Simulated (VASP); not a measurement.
Level of theory: PBEsol GGA, VASP's PBE PAW potentials (set 64) (plane waves; VASP).

A VASP calculation is set up with these files.

INCAR:
```
SYSTEM = TaC
PREC = Accurate
ENCUT = 520
EDIFF = 1E-7
NELM = 100
ALGO = Normal
LREAL = .FALSE.
LASPH = .TRUE.
ISMEAR = -5
GGA = PS
LMAXMIX = 6
LWAVE = .FALSE.
LCHARG = .TRUE.
LORBIT = 11
NEDOS = 601
ISIF = 2
```

POSCAR:
```
TaC
1
    0.0000000000     2.2217117846     2.2217117846
    2.2217117846    -0.0000000000     2.2217117846
    2.2217117846     2.2217117846    -0.0000000000
Ta C
1 1
Direct
  0.0000000000   0.0000000000   0.0000000000
  0.5000000000   0.5000000000   0.5000000000
```

**KPOINTS**
```
Automatic mesh
0
gamma
16 16 16
```

POTCAR, in this order: Ta_pv C (PBE.64 set). Program: vasp_std.

The run wrote:

File OSZICAR:
```
       N       E                     dE             d eps       ncg     rms          rms(c)
DAV:   1     0.775949961771E+02    0.77595E+02   -0.82875E+03  3198   0.133E+03
DAV:   2    -0.234775434121E+02   -0.10107E+03   -0.97192E+02  3665   0.321E+02
DAV:   3    -0.267284635642E+02   -0.32509E+01   -0.31890E+01  4072   0.511E+01
DAV:   4    -0.267736781864E+02   -0.45215E-01   -0.45002E-01  3718   0.566E+00
DAV:   5    -0.267743253872E+02   -0.64720E-03   -0.64587E-03  4106   0.556E-01    0.258E+01
DAV:   6    -0.236168542474E+02    0.31575E+01   -0.14509E+01  3486   0.307E+01    0.102E+01
DAV:   7    -0.235516938264E+02    0.65160E-01   -0.30098E-01  3522   0.501E+00    0.599E+00
DAV:   8    -0.235221797140E+02    0.29514E-01   -0.66925E-02  3434   0.238E+00    0.341E-01
DAV:   9    -0.235210713674E+02    0.11083E-02   -0.85721E-03  3669   0.609E-01    0.174E-01
DAV:  10    -0.235208684579E+02    0.20291E-03   -0.13469E-03  3574   0.353E-01    0.271E-02
DAV:  11    -0.235208541685E+02    0.14289E-04   -0.46298E-05  3775   0.759E-02    0.168E-02
DAV:  12    -0.235208517012E+02    0.24673E-05   -0.55618E-06  3733   0.242E-02    0.617E-03
DAV:  13    -0.235208518409E+02   -0.13969E-06   -0.22403E-07  3220   0.587E-03    0.772E-04
DAV:  14    -0.235208518660E+02   -0.25078E-07   -0.12986E-08  1748   0.117E-03
   1 F= -.23520852E+02 E0= -.23520852E+02  d E =0.000000E+00
```

File OUTCAR:
```
------------------------ aborting loop because EDIFF is reached ----------------------------------------
  FORCE on cell =-STRESS in cart. coord.  units (eV):
  Direction    XX          YY          ZZ          XY          YZ          ZX
  --------------------------------------------------------------------------------------
  Total       -0.0006788     -0.0006788     -0.0006788      0.0000000      0.0000000      0.0000000
  in kB       -0.0495832     -0.0495832     -0.0495832      0.0000000      0.0000000      0.0000000
  external PRESSURE =      -0.0495832 kB  Pullay stress =       0.0000000 kB
  volume of cell :       21.93
      direct lattice vectors                 reciprocal lattice vectors
     0.000000000  2.221711785  2.221711785    -0.225051694  0.225051694  0.225051694
     2.221711785  0.000000000  2.221711785     0.225051694 -0.225051694  0.225051694
     2.221711785  2.221711785  0.000000000     0.225051694  0.225051694 -0.225051694
  FREE ENERGIE OF THE ION-ELECTRON SYSTEM (eV)
  ---------------------------------------------------
  free  energy   TOTEN  =       -23.5208518660 eV

  energy  without entropy=      -23.5208518660  energy(sigma->0) =      -23.52085187

 total charge

# of ion       s       p       d       tot
------------------------------------------
    1        0.303   6.280   2.412   8.996
    2        0.860   1.578   0.000   2.438
--------------------------------------------------
tot          1.164   7.858   2.412  11.434
```
(Selected blocks of OUTCAR.)

For a metal the tetrahedron method with Blöchl corrections gives inexact stress and forces.

The compound is TaC in the rock salt structure. It was relaxed first. The electron count is odd and the run is not spin-polarised, which forces a metal.
